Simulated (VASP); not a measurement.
A run of VASP 6.6.1:

File INCAR:

```
PREC = Accurate
ENCUT = 400
EDIFF = 1E-7
ISMEAR = 0
SIGMA = 0.01
LREAL = False
LASPH = True
NELM = 60
ALGO = Normal
ISIF = 2
LWAVE = False
LCHARG = False
GGA = RP
NBANDS = 24
ISYM = 0
```

The input KPOINTS:

```
regular mesh
0
Gamma
  1 1 1
```

POSCAR

```
AlH9C3                                  
1.0
   15.2819854619      0.0000000000      0.0000000000
    0.0000000000     15.7819854619      0.0000000000
    0.0000000000      0.0000000000     16.2819854619
  Al              C               H             
     1     3     9
Selective dynamics
Direct
     0.5005751793000002    0.5030898572000027    0.5001801658000034   F   F   F
     0.5494805722356698    0.4185978943585602    0.5760254493676656   T   T   T
     0.3963278483586036    0.5686436129765727    0.5310676356639704   T   T   T
     0.5557802140583713    0.5222368272876372    0.3927567250213447   T   T   T
     0.6037434670420690    0.3823209598236220    0.5488269791741276   T   T   T
     0.5746444059573894    0.4489319065485531    0.6323445919410039   T   T   T
     0.4993974413997969    0.3730007858616574    0.5966086009567548   T   T   T
     0.3878203852645996    0.6258101462084393    0.4931510678069243   T   T   T
     0.3364034468449175    0.5303434743505197    0.5235822485854498   T   T   T
     0.3976987671916522    0.5883092241302764    0.5959923920700647   T   T   T
     0.5120573085379548    0.5022226196259332    0.3424006905304213   T   T   T
     0.6178168553633986    0.4876786199131026    0.3852562322421447   T   T   T
     0.5688840622858907    0.5900712898048532    0.3821182955781692   T   T   T
```

Potentials or basis: VASP PAW PBE potentials, release 64 (Al, C, H).

Run with:

```bash
$ cat potpaw_PBE.64/Al/POTCAR potpaw_PBE.64/C/POTCAR potpaw_PBE.64/H/POTCAR > POTCAR
$ mpirun -np 4 vasp_gam > vasp.out
```

Hardware: 4 MPI ranks on Intel(R) Xeon(R) 6975P-C (Granite Rapids), on a shared host.

**Question.** How long does it take, and how much memory?

**Answer.** It took 49 s on 4 MPI ranks on Intel(R) Xeon(R) 6975P-C (Granite Rapids), with other jobs on the host, peak memory 0.71 GiB a rank. Counts: scf iterations 31, k points 1.
